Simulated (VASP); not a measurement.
Energy against volume of SrSe (rock salt). Level of theory: PBEsol GGA, VASP's PBE PAW potentials (set 64) (plane waves; VASP 6.6.1). Run with 520 eV cut-off, 7×7×7 Γ-centred mesh, Gaussian smearing of 0.050 eV, potentials Sr_sv Se.

| V (Å³/atom) | E (eV/atom) |
|---|---|
| 28.979 | -4.91263 |
| 29.875 | -4.91666 |
| 30.771 | -4.91308 |
| 31.667 | -4.90299 |

Fit these four points and predict the energy of the run at 28.082 Å³/atom.

A cubic in V^(−2/3), the third-order Birch-Murnaghan form, passes through the four points with V0 = 29.88 Å³/atom and B0 = 45 GPa, and gives -4.8997 eV/atom there. The run gave -4.8996 eV/atom, +0.0 meV/atom from the fit; all five points give B0 = 45 GPa.

The compound is SrSe in the rock salt structure. It was relaxed first.
